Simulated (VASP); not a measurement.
Output of a VASP run:

**OSZICAR**
```
       N       E                     dE             d eps       ncg     rms          rms(c)
DAV:   1     0.206662060907E+03    0.20666E+03   -0.11444E+04  2720   0.168E+03
DAV:   2    -0.127280047655E+02   -0.21939E+03   -0.21066E+03  3209   0.570E+02
DAV:   3    -0.255512842741E+02   -0.12823E+02   -0.12333E+02  3930   0.118E+02
DAV:   4    -0.262490003109E+02   -0.69772E+00   -0.69219E+00  4020   0.257E+01
DAV:   5    -0.262788004548E+02   -0.29800E-01   -0.29777E-01  4088   0.449E+00    0.131E+01
DAV:   6    -0.230333924977E+02    0.32454E+01   -0.15618E+01  4449   0.401E+01    0.471E+00
DAV:   7    -0.228678492275E+02    0.16554E+00   -0.79033E-01  4280   0.101E+01    0.290E+00
DAV:   8    -0.228439838091E+02    0.23865E-01   -0.15920E-01  3646   0.429E+00    0.760E-01
DAV:   9    -0.228412481035E+02    0.27357E-02   -0.27561E-02  3729   0.168E+00    0.429E-01
DAV:  10    -0.228411182904E+02    0.12981E-03   -0.22404E-03  4468   0.523E-01    0.147E-01
DAV:  11    -0.228410492338E+02    0.69057E-04   -0.41970E-04  3675   0.212E-01    0.320E-02
DAV:  12    -0.228410500939E+02   -0.86015E-06   -0.26423E-05  3590   0.580E-02    0.798E-03
DAV:  13    -0.228410497030E+02    0.39092E-06   -0.18821E-06  2464   0.190E-02
   1 F= -.22841050E+02 E0= -.22840807E+02  d E =-.228410E+02
```

OUTCAR:
```
------------------------ aborting loop because EDIFF is reached ----------------------------------------
  FORCE on cell =-STRESS in cart. coord.  units (eV):
  Direction    XX          YY          ZZ          XY          YZ          ZX
  --------------------------------------------------------------------------------------
  Total       -0.0028708     -0.0028708     -0.0028708      0.0000000     -0.0000000      0.0000000
  in kB       -0.2227036     -0.2227036     -0.2227036      0.0000000     -0.0000000      0.0000000
  external PRESSURE =      -0.2227036 kB  Pullay stress =       0.0000000 kB
  volume of cell :       20.65
      direct lattice vectors                 reciprocal lattice vectors
     0.000000000  2.177643842  2.177643842    -0.229605958  0.229605958  0.229605958
     2.177643842  0.000000000  2.177643842     0.229605958 -0.229605958  0.229605958
     2.177643842  2.177643842  0.000000000     0.229605958  0.229605958 -0.229605958
  FREE ENERGIE OF THE ION-ELECTRON SYSTEM (eV)
  ---------------------------------------------------
  free  energy   TOTEN  =       -22.8410497030 eV

  energy  without entropy=      -22.8403220925  energy(sigma->0) =      -22.84080717

 reached required accuracy - stopping structural energy minimisation
```
(Selected blocks of OUTCAR.)

### POSCAR
```
NbN
1
    0.0000000000     2.1776438423     2.1776438423
    2.1776438423     0.0000000000     2.1776438423
    2.1776438423     2.1776438423     0.0000000000
Nb N
1 1
Direct
  0.0000000000   0.0000000000   0.0000000000
  0.5000000000   0.5000000000   0.5000000000
```

Task: Write an INCAR and KPOINTS that could have produced this output.

Result: This is not unique; one that fits is the input of the run itself, LDA (Ceperley-Alder, Perdew-Zunger), plane waves, VASP's LDA PAW potentials (set 64).

### KPOINTS
```
Automatic mesh
0
gamma
  14 14 14
```

### INCAR
```
SYSTEM = NbN
PREC = Accurate
ENCUT = 620
EDIFF = 1E-6
NELM = 100
ALGO = Normal
LREAL = .FALSE.
LASPH = .TRUE.
ISMEAR = 1
SIGMA = 0.1
LMAXMIX = 4
LWAVE = .FALSE.
LCHARG = .FALSE.
IBRION = 2
ISIF = 3
NSW = 40
EDIFFG = -0.02
```

POTCAR, in this order: Nb_sv N (LDA.64 set). Program: vasp_std.

The compound is NbN in the rock salt structure, the cubic δ form, which competes with hexagonal ones. It was relaxed first. VASP warned that the highest band is occupied, so more bands are needed.
